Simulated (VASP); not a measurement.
InBS2: single point with PBE

Crystal: InBS2.

```
CELL_PARAMETERS angstrom
3.13401 0.00000 0.00000
-1.56700 2.71413 0.00000
0.00000 0.00000 15.77687
ATOMIC_POSITIONS crystal
In 0.66667 0.33333 0.25000
In 0.33333 0.66667 0.75000
B 0.00000 0.00000 0.00000
B 0.00000 0.00000 0.50000
S 0.33333 0.66667 0.07512
S 0.66667 0.33333 0.57512
S 0.33333 0.66667 0.42488
S 0.66667 0.33333 0.92488
```

The cell was built by a generator and needn't be a form met in nature.

The cell isn't the ideal one: species swapped into the NaNbO2 type (P6_3/mmc, No. 194).

```yaml
Program: VASP 6.6.1
Task: single point
Functional: PBE
Potentials_or_basis: VASP PAW PBE potentials, release 64 (In_d, B, S)
Cutoff: 520 eV
k_mesh: 6 × 6 × 2
Occupations: gaussian, width 0.1 eV
Spin: no spin polarisation
```

* Pressure: -0.2 GPa
* Largest force: 0.024 eV/Å
* Band gap on the k mesh: none (metal or under the smearing width)

Forces in eV/Å, atoms in the order of the input:
```
In   0.000  0.000  0.000
In   0.000  0.000  0.000
B    0.000  0.000  0.000
B    0.000  0.000  0.000
S    0.000  0.000 -0.024
S    0.000  0.000 -0.024
S    0.000  0.000  0.024
S    0.000  0.000  0.024
```

Stress tensor (GPa, compression positive):
```
-0.26  0.00  0.00
 0.00 -0.26  0.00
 0.00  0.00  0.02
```

Levels at points of the mesh, in eV from the Fermi level:
```csv
k point,band 25,band 26,band 27,band 28,band 29,band 30,band 31,band 32
"(0.00, 0.00, 0.00)",-0.29,-0.29,-0.29,-0.29,1.33,3.25,4.04,4.04
"(0.50, 0.00, 0.00)",-2.37,-1.67,-1.17,-0.56,-0.52,-0.01,0.17,1.41
"(0.00, 0.00, 0.50)",-0.29,-0.29,-0.29,-0.29,2.39,2.39,4.05,4.05
"(0.50, 0.00, 0.50)",-2.26,-2.26,-0.54,-0.54,-0.51,-0.51,0.73,0.73
```

Run time: 49 s on 1 thread of Intel(R) Xeon(R) Platinum 8559C (Emerald Rapids), on a shared host, peak memory 0.27 GiB.

Caveat: the k mesh is coarse (spacing up to 0.39 Å⁻¹), so the values aren't converged.
